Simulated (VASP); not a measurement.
## VASP 6.6.1 run: CaTiN2

INCAR

```
NBANDS = 28
PREC = Accurate
LASPH = .TRUE.
ISIF = 2
ISMEAR = -1
EDIFF = 1E-7
IBRION = -1
LREAL = Auto
GGA = PE
LWAVE = .FALSE.
LCHARG = .FALSE.
NSW = 0
NELM = 76
SIGMA = 0.02
ENCUT = 520
```

KPOINTS

```
KPOINTS created by Atomic Simulation Environment
0
Gamma
12 12 4
0 0 0
```

POSCAR

```
Ca Ti N
 1.0000000000000000
     3.4933365028910881   -0.0000000000000000   -0.0000000000000000
    -1.7466682514455441    3.0253181554711732    0.0000000000000000
    -0.0000000000000000   -0.0000000000000000    5.6618755837528338
 Ca  Ti  N
   1   1   2
Cartesian
 -0.0000000000000002  2.0168787703141153 -0.0720487186970829
  1.7466682514455436  1.0084393851570577  2.9096951187279902
 -0.0000000000000002  2.0168787703141153  2.4041032591756974
  1.7466682514455436  1.0084393851570577  4.6665326117946666
```

The recommended PBE PAW datasets give the neutral cell 32 valence electrons.

Command

```
mpirun -np 1 vasp_std
```

OSZICAR

```
N       E                     dE             d eps       ncg     rms          rms(c)
DAV:   1     0.364062334967E+03    0.36406E+03   -0.15547E+04  3864   0.123E+03
DAV:   2     0.265881495953E+01   -0.36140E+03   -0.33621E+03  4008   0.386E+02
DAV:   3    -0.390957958322E+02   -0.41755E+02   -0.40725E+02  5912   0.120E+02
DAV:   4    -0.419836282754E+02   -0.28878E+01   -0.28734E+01  5228   0.277E+01
DAV:   5    -0.420782499845E+02   -0.94622E-01   -0.94604E-01  5252   0.456E+00    0.228E+01
DAV:   6    -0.327147620063E+02    0.93635E+01   -0.36742E+01  5012   0.542E+01    0.132E+01
DAV:   7    -0.317770639277E+02    0.93770E+00   -0.11533E+01  4620   0.341E+01    0.815E+00
DAV:   8    -0.313900759129E+02    0.38699E+00   -0.94038E-01  4376   0.777E+00    0.497E+00
DAV:   9    -0.314088731676E+02   -0.18797E-01   -0.68711E-01  5344   0.996E+00    0.354E+00
DAV:  10    -0.312849542596E+02    0.12392E+00   -0.13781E-01  4624   0.373E+00    0.177E+00
DAV:  11    -0.312533985328E+02    0.31556E-01   -0.38886E-02  5276   0.183E+00    0.779E-01
DAV:  12    -0.312464220073E+02    0.69765E-02   -0.69276E-03  5656   0.866E-01    0.251E-01
DAV:  13    -0.312461655032E+02    0.25650E-03   -0.20167E-03  5832   0.438E-01    0.589E-02
DAV:  14    -0.312462379855E+02   -0.72482E-04   -0.41343E-04  4128   0.136E-01    0.693E-02
DAV:  15    -0.312462503276E+02   -0.12342E-04   -0.37763E-05  4396   0.410E-02    0.532E-02
DAV:  16    -0.312462042191E+02    0.46109E-04   -0.58763E-05  5004   0.808E-02    0.645E-03
DAV:  17    -0.312462045301E+02   -0.31100E-06   -0.94837E-06  5108   0.212E-02    0.527E-03
DAV:  18    -0.312462045698E+02   -0.39745E-07   -0.54811E-07  5360   0.504E-03
   1 F= -.31246205E+02 E0= -.31246205E+02  d E =-.472654E-12
```

From OUTCAR

```
k-points           NKPTS =     69   k-points in BZ     NKDIM =     69   number of bands    NBANDS=     28

   NELECT =      32.0000    total number of electrons

   dimension x,y,z NGX =    28 NGY =   28 NGZ =   42
   dimension x,y,z NGXF=    56 NGYF=   56 NGZF=   84

  energy-cutoff  :      520.00
  volume of cell :       59.84
      direct lattice vectors                 reciprocal lattice vectors
     3.493336503  0.000000000  0.000000000     0.286259282  0.165271874  0.000000000
    -1.746668251  3.025318155  0.000000000     0.000000000  0.330543747  0.000000000
     0.000000000  0.000000000  5.661875584     0.000000000  0.000000000  0.176619918

 k-points in reciprocal lattice and weights: KPOINTS created by Atomic Simulation Env
   0.00000000  0.00000000  0.00000000       0.002
   0.08333333  0.00000000  0.00000000       0.010
   0.16666667  0.00000000  0.00000000       0.010
   0.25000000  0.00000000  0.00000000       0.010
   0.33333333 -0.00000000  0.00000000       0.010
   0.41666667 -0.00000000  0.00000000       0.010
   0.50000000  0.00000000  0.00000000       0.005
   0.08333333  0.08333333  0.00000000       0.010
   ...

 E-fermi :   4.2066

 k-point     1 :       0.0000    0.0000    0.0000
  band No.  band energies     occupation
      1     -52.3220      2.00000
      2     -34.5230      2.00000
      3     -28.6584      2.00000
      4     -28.5464      2.00000
      5     -28.5464      2.00000
      6     -15.7094      2.00000
      7     -15.5016      2.00000
      8     -15.5016      2.00000
      9      -9.0802      2.00000
     10      -7.8538      2.00000
     11       1.3410      2.00000
     12       1.3410      2.00000
     13       1.5076      2.00000
     14       1.7477      2.00000
     15       2.5954      2.00000
     16       2.5954      2.00000
     17       6.7144      0.00000
     18       6.7144      0.00000
     19       6.8500      0.00000
     20       8.2578      0.00000
     21       9.4683      0.00000
     22       9.4683      0.00000
     23      10.6268      0.00000
     24      10.6268      0.00000
     25      11.6022      0.00000
     26      12.1046      0.00000
     27      12.7115      0.00000
     28      12.7115      0.00000

 k-point     2 :       0.0833    0.0000    0.0000
  band No.  band energies     occupation
      1     -52.3214      2.00000
      2     -34.5194      2.00000
      3     -28.6575      2.00000
      4     -28.5543      2.00000
      5     -28.5482      2.00000
      6     -15.7080      2.00000
      7     -15.5375      2.00000
      8     -15.5089      2.00000
      9      -9.0310      2.00000
     10      -7.8299      2.00000
     11       1.2590      2.00000
     12       1.3931      2.00000
     13       1.5469      2.00000
     14       1.7683      2.00000
     15       2.5425      2.00000
     16       2.6070      2.00000
     17       6.6079      0.00000
     18       6.7221      0.00000
     19       7.0432      0.00000
     20       8.2540      0.00000
     21       9.3849      0.00000
     22       9.4149      0.00000
     23      10.3812      0.00000
     24      10.6022      0.00000
     25      11.7117      0.00000
     26      12.4130      0.00000
     27      12.6248      0.00000
     28      12.7599      0.00000

 ...

  Total        0.7054270      0.7054270      1.1361164      0.0000000      0.0000000      0.0000000
  in kB       18.8882136     18.8882136     30.4201688      0.0000000      0.0000000      0.0000000
  external PRESSURE =      22.7321987 kB  Pullay stress =       0.0000000 kB

 POSITION                                       TOTAL-FORCE (eV/Angst)
 -----------------------------------------------------------------------------------
      0.00000      2.01688      5.58983         0.000000     -0.000000      0.077816
      1.74667      1.00844      2.90970        -0.000000      0.000000     -0.398325
      0.00000      2.01688      2.40410         0.000000     -0.000000      0.018468
      1.74667      1.00844      4.66653         0.000000      0.000000      0.302041
 -----------------------------------------------------------------------------------
    total drift:                               -0.000000      0.000000     -0.018955

  FREE ENERGIE OF THE ION-ELECTRON SYSTEM (eV)
  ---------------------------------------------------
  free  energy   TOTEN  =       -31.2462045698 eV

  energy  without entropy=      -31.2462045698  energy(sigma->0) =      -31.24620457
```

It converged. Results: gap between bands v and c on the k mesh 1.65 eV; least direct gap on the k mesh 1.68 eV; pressure 2.3 GPa; largest force 0.40 eV/Å. Band v is the last that the valence electrons fill when counted band by band, and c is the next.

On sound settings PBE gives a gap of 1.65 eV on its mesh and a pressure of 2.2 GPa for the intended cell.

The run took about 3.2 min on one core of a shared host (Intel Xeon Platinum 8488C) and held 0.22 GiB at most.
